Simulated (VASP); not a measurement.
Cost and result of VASP (PAW) for the bulk modulus of TaC (rock salt). Static lattice, third-order Birch-Murnaghan fit over five volumes. The cost counts the five points of the equation of state, with the same mesh and cut-off at every level. With PBE it took about 3 core-minutes. Costs are core time on shared hosts, one run each; read them as rough ratios.

```csv
level,k-mesh,cut-off (eV),bulk modulus (GPa),cost over PBE
PBE-D3 (zero damping),14×14×14,520,338,within a factor of 2
PBE,14×14×14,520,324,reference
PBEsol,14×14×14,520,344,within a factor of 2
optB86b-vdW,14×14×14,520,___,within a factor of 2
TPSS,14×14×14,520,329,about 5 times
MS2,14×14×14,520,345,about 5 times
r2SCAN,14×14×14,520,338,about 6 times
SCAN,14×14×14,520,___,about 6 times
```

### Question
Some entries are withheld; supply them.

### Answer

- optB86b-vdW, bulk modulus (GPa): 332
- SCAN, bulk modulus (GPa): 347

The table shows only some of the functionals that were run.

The compound is TaC in the rock salt structure.
